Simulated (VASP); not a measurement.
Level of theory: r2SCAN meta-GGA, VASP's PBE PAW potentials (set 64) (plane waves; VASP).

A VASP calculation is set up with these files.

File POSCAR:
```
HfS2
12.1969230
  0.1492291581  -0.2584724659   0.0000000000
  0.1492291581   0.2584724659   0.0000000000
  0.0000000000   0.0000000000   0.4999999919
Hf S
1 2
Cartesian
  0.0000000000   0.0000000000   0.0000000000
  0.1492291581   0.0861576609   0.1171404686
  0.1492291581  -0.0861576609   0.3828595234
```

INCAR:
```
SYSTEM = HfS2
PREC = Accurate; ENCUT = 400; LREAL = F
LASPH = T; NBANDS = 45
EDIFF = 1E-7; NELM = 100; ALGO = Normal
LMAXMIX = 6; LMIXTAU = T
ISMEAR = 0; SIGMA = 0.01
METAGGA = R2SCAN
LWAVE = F; LCHARG = F; NEDOS = 1001
LOPTICS = T; LPEAD = T; CSHIFT = 0.1
```

KPOINTS:
```
Automatic mesh
0
Gamma
13 13 7
0 0 0
```

POTCAR, in this order: Hf_pv S (PBE.64 set). Program: vasp_std.

The dielectric response may not be converged in the k-mesh; for small gaps it tends to come out too large.

Problem. What does the run give for the energy per atom (σ→0)?

Solution. 
```yaml
energy per atom (σ→0): -22.213 eV/atom
```

File OSZICAR:
```
...
DAV:  30    -0.666386000606E+02    0.44998E-05   -0.42294E-08 10983   0.817E-04    0.528E-03
DAV:  31    -0.666385995949E+02    0.46571E-06   -0.27571E-08  9949   0.695E-04    0.226E-03
DAV:  32    -0.666385981187E+02    0.14762E-05   -0.59308E-09  8432   0.310E-04    0.153E-03
DAV:  33    -0.666385988859E+02   -0.76727E-06   -0.18730E-09  6170   0.173E-04    0.111E-03
DAV:  34    -0.666385983090E+02    0.57690E-06   -0.84915E-10  6070   0.123E-04    0.461E-04
DAV:  35    -0.666385982607E+02    0.48295E-07   -0.34818E-10  6030   0.767E-05
   1 F= -.66638598E+02 E0= -.66638598E+02  d E =-.235389E-30
 imaginary and real dielectric function
```

The compound is HfS2 in the 1T layered structure. It was relaxed first.
